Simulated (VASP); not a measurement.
Data:

```
CELL_PARAMETERS angstrom
      2.10721    -5.76571     0.00000
      2.10721     5.76571     0.00000
      0.00000     0.00000     4.20203
ATOMIC_POSITIONS crystal
  Sn 0.12297 0.87703 0.25000
  Sn 0.87703 0.12297 0.75000
  Se 0.35891 0.64109 0.25000
  Se 0.64109 0.35891 0.75000
```

All values below come from PBEsol GGA, VASP's PBE PAW potentials (set 64) (plane waves; VASP). Numerical set-up: 530 eV cut-off, 5×5×5 Γ-centred mesh, Gaussian smearing of 0.050 eV, potentials Sn_d Se.

Q: Give the elastic stiffness tensor with the ions relaxed (GPa, in the frame of the cell).

A: 
|  | xx | yy | zz | yz | xz | xy |
|---|---|---|---|---|---|---|
| xx | 93.2 | 11.7 | 48.2 | 0.0 | 0.0 | 0.0 |
| yy | 11.7 | 73.2 | 12.1 | 0.0 | 0.0 | 0.0 |
| zz | 48.2 | 12.1 | 86.3 | 0.0 | 0.0 | 0.0 |
| yz | 0.0 | 0.0 | 0.0 | 12.2 | 0.0 | 0.0 |
| xz | 0.0 | 0.0 | 0.0 | 0.0 | 66.8 | 0.0 |
| xy | 0.0 | 0.0 | 0.0 | 0.0 | 0.0 | 7.1 |

Q: Predict the Hill bulk modulus, Hill shear modulus, Young's modulus, Poisson's ratio.

A: 
```
Item                  Result
------------------  --------
Hill bulk modulus   42.7 GPa
Hill shear modulus  22.7 GPa
Young's modulus     57.8 GPa
Poisson's ratio        0.275
```

The structure comes from a computed database's SnSe entry (Cmcm); how it stands against other phases isn't given here. It was relaxed first, which changed the volume by -7 %.
